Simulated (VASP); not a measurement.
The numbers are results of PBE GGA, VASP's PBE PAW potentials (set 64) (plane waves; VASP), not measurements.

Input for VASP

### INCAR
```
ALGO  =  Normal
EDIFF  =  1E-6
ENCUT  =  520
GGA  =  PE
ISMEAR  =  0
LASPH  =  .TRUE.
LCHARG  =  .FALSE.
LMAXMIX  =  6
LREAL  =  .FALSE.
LWAVE  =  .TRUE.
NELM  =  100
PREC  =  Accurate
SIGMA  =  0.05
SYSTEM  =  EuS
```

### KPOINTS
```
K-points
0
gamma
6 6 6
0 0 0
```

### POSCAR
```
EuS
1
    0.0000000000     2.9380081755     2.9380081755
    2.9380081755     0.0000000000     2.9380081755
    2.9380081755     2.9380081755     0.0000000000
Eu S
1 1
Direct
  0.0000000000   0.0000000000   0.0000000000
  0.5000000000   0.5000000000   0.5000000000
```

POTCAR, in this order: Eu_2 S (PBE.64 set). Program: vasp_std.

The 4f electrons are frozen in the core of the lanthanide potential, so 4f levels, which can set the real gap, and their magnetism are missing.

What does the run give for the energy per atom (σ→0), band gap (on the k-mesh)?

The energy per atom (σ→0) is -5.319 eV/atom. The band gap (on the k-mesh) is 2.01 eV.

File OSZICAR:
```
...
DAV:   6    -0.106189131482E+02    0.29767E+00   -0.88967E-01   560   0.566E+00    0.960E+00
DAV:   7    -0.106339375332E+02   -0.15024E-01   -0.17358E-01   592   0.280E+00    0.313E+00
DAV:   8    -0.106366137335E+02   -0.26762E-02   -0.23761E-02   560   0.106E+00    0.121E-01
DAV:   9    -0.106369778573E+02   -0.36412E-03   -0.71426E-04   456   0.228E-01    0.117E-01
DAV:  10    -0.106373033518E+02   -0.32549E-03   -0.47534E-04   442   0.168E-01    0.688E-02
DAV:  11    -0.106372937734E+02    0.95784E-05   -0.67449E-05   584   0.543E-02    0.207E-02
DAV:  12    -0.106372946598E+02   -0.88637E-06   -0.30863E-06   445   0.150E-02
   1 F= -.10637295E+02 E0= -.10637295E+02  d E =-.194658E-10
```

The compound is EuS in the rock salt structure. It was relaxed first.
